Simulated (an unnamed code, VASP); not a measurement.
# Si in VASP and in the unnamed code

```
CELL_PARAMETERS angstrom
0.00000 -2.53233 0.00000
-5.06466 0.00000 0.00000
0.00000 0.00000 -5.06466
ATOMIC_POSITIONS crystal
Si 0.00000 0.00000 0.00000
Si 0.00000 0.00000 0.50000
Si 0.00000 0.50000 0.00000
Si 0.00000 0.50000 0.50000
```

Alike in both runs: task single point; functional PBE; k mesh 8 × 4 × 4; occupations gaussian, width 0.2 eV; no spin polarisation.

|  | VASP | unnamed code |
| --- | --- | --- |
| version | VASP 6.6.1 | unnamed code |
| potentials or method | VASP PAW PBE potentials, release 64 (Si), cutoff 520 eV | scalar-relativistic, plane waves, PAW |
| valence electrons in the cell | 16 | 16 |

|  | VASP | unnamed code | unnamed code less VASP |
| --- | --- | --- | --- |
| gap on the k mesh at the Fermi level (eV) | none | none | - |
| pressure (GPa) | 0.2 | 0.2 | +0.05 |

A gap of «none» marks a metal or a gap that the smearing closes.

Cost of the runs:

- unnamed code: 3 s of wall time on 1 thread of an Intel Xeon at 2.5 GHz (Skylake/Cascade Lake), started by `dft run input.yaml --threads 1 --pin off --max-ram 2560MiB --backend cpu --events-out ev --progress --plain --runs-dir out`.

Each time is that of a single run on a host shared with other jobs, which can slow it. A run may also have computed things that aren't shown. The unnamed code was a development build. These times show the scale of the cost.
